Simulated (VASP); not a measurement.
Input of a VASP 6.6.1 run:

The input INCAR:

```
ALGO = Fast
EDIFF = 1E-6
ENCUT = 520
GGA = RE
ISIF = 2
ISMEAR = -1
ISYM = 0
LASPH = T
LCHARG = T
LELF = T
LREAL = F
LVHAR = T
LWAVE = F
NBANDS = 37
NELM = 100
PREC = Accurate
SIGMA = 0.1
```

File KPOINTS:

```
Automatic mesh
0
Gamma
  4 4 4
  0 0 0.5
```

File POSCAR:

```
KCF2
1.0
   -2.9010753700      2.9184055200      3.5753182200
    2.6691502800     -2.8665443300      3.3390373700
    3.0545613200      3.0200292800     -3.5321382700
K C F
2 2 4
Direct
    0.2644740000      0.2708870000      0.0204390000
    0.7472250000      0.7554140000      0.0089300000
    0.4794700000      0.9765110000      0.4795420000
    0.9910790000      0.4875650000      0.4816500000
    0.6452180000      0.1487670000      0.7951590000
    0.1565020000      0.3666990000      0.5111450000
    0.3650800000      0.8569110000      0.2045950000
    0.8545020000      0.6398570000      0.4834370000
```

Potentials or basis: VASP PAW PBE potentials, release 64 (K_sv, C, F).

The run is started by

```sh
$ cat potpaw_PBE.64/K_sv/POTCAR potpaw_PBE.64/C/POTCAR potpaw_PBE.64/F/POTCAR > POTCAR
$ mpirun -np 1 vasp_std > vasp.out
```

Q: Estimate the largest force.

A: 17.407 eV/Å.

Q: What does it give for the pressure?

A: 38.2 GPa.

Q: What does it give for the band gap on the k mesh?

A: None (metal or under the smearing width).

Stress tensor (GPa, compression positive):
```
49.90 -6.30 -1.54
-6.30 56.46 -0.79
-1.54 -0.79  8.37
```

Caveat: the k mesh is coarse (spacing up to 0.37 Å⁻¹), so the values aren't converged; the pressure on the cell as given is tens of GPa; the standard files for N, O and F lose accuracy on very short bonds; the PAW data sets were made with another functional, which shifts forces and pressure a little.

Cost: the revPBE single point behind this (8 atoms in its input) took 3.7 min of wall time on one MPI rank of Intel Xeon Platinum 8259CL (Skylake/Cascade Lake). The host was shared, so the time is rough.
